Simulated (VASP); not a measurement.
VASP runs on Ag$_{2}$LaGe$_{2}$ (space group I4/mmm) share one base input (PBE GGA, plane waves, VASP's PBE PAW potentials (set 64)) and change the settings named in each case.

File POSCAR:
```
La(AgGe)2
10.9680
 -0.1990568016   0.1990568016   0.5000000000
  0.1990568016  -0.1990568016   0.5000000000
  0.1990568016   0.1990568016  -0.5000000000
La Ag Ge
1 2 2
direct
  0.0000000000   0.0000000000   0.0000000000
  0.7500000000   0.2500000000   0.5000000000
  0.2500000000   0.7500000000   0.5000000000
  0.3881400000   0.3881400000   0.0000000000
  0.6118600000   0.6118600000   0.0000000000
```

### KPOINTS
```
K-points
0
Gamma
9 9 9
```

### INCAR
```
SYSTEM = La(AgGe)2
PREC = Accurate; ENCUT = 400; LREAL = .FALSE.
LASPH = .TRUE.
EDIFF = 1E-6; NELM = 100; ALGO = Normal
LMAXMIX = 6
ISMEAR = 1; SIGMA = 0.1
GGA = PE
ISIF = 2
LWAVE = .FALSE.; LCHARG = .FALSE.
```

POTCAR, in this order: La Ag Ge_d (PBE.64 set). Program: vasp_std.

| change | E(σ→0) (eV/atom) | largest force (eV/Å) | −TS (eV) |
|---|---|---|---|
| base run | -4.3474 | 0.036 | -0.0005 |
| ISMEAR = 0, NELECT = 60.5, SIGMA = 0.05 | -5.1470 | 0.091 | -0.0025 |
| ISMEAR = 0, NELECT = 60.9, SIGMA = 0.05 | ___ | ___ | -0.0017 |
| ISMEAR = 0, NELECT = 60.98, SIGMA = 0.05 | -4.3800 | 0.042 | -0.0019 |
| ISMEAR = 0, NELECT = 61.02, SIGMA = 0.05 | -4.3148 | 0.030 | -0.0020 |
| ISMEAR = 0, NELECT = 61.1, SIGMA = 0.05 | ___ | ___ | -0.0015 |
| ISMEAR = 0, NELECT = 61.5, SIGMA = 0.05 | -3.5129 | 0.016 | -0.0030 |

Problem. Complete the blanks.

Solution. 
- ISMEAR = 0, NELECT = 60.9, SIGMA = 0.05, E(σ→0) (eV/atom): -4.5097
- ISMEAR = 0, NELECT = 60.9, SIGMA = 0.05, largest force (eV/Å): 0.062
- ISMEAR = 0, NELECT = 61.1, SIGMA = 0.05, E(σ→0) (eV/atom): -4.1840
- ISMEAR = 0, NELECT = 61.1, SIGMA = 0.05, largest force (eV/Å): 0.026

Charged cells carry a uniform compensating background. Their total energies depend on the arbitrary zero of the average potential, so the fall in energy as electrons are removed doesn't mean that the charged crystal is more stable.

Left out are runs that ran out of time, are held back, or changed the cell or the kind of run, fixed moments of cells without a moment, rows past the twelfth, gaps on odd meshes, pressures of charged cells and columns that move by less than the noise.

The structure comes from a computed database's Ag2LaGe2 entry (I4/mmm); how it stands against other phases isn't given here. The cell was not relaxed at this level. The electron count is odd and the run is not spin-polarised, which forces a metal.
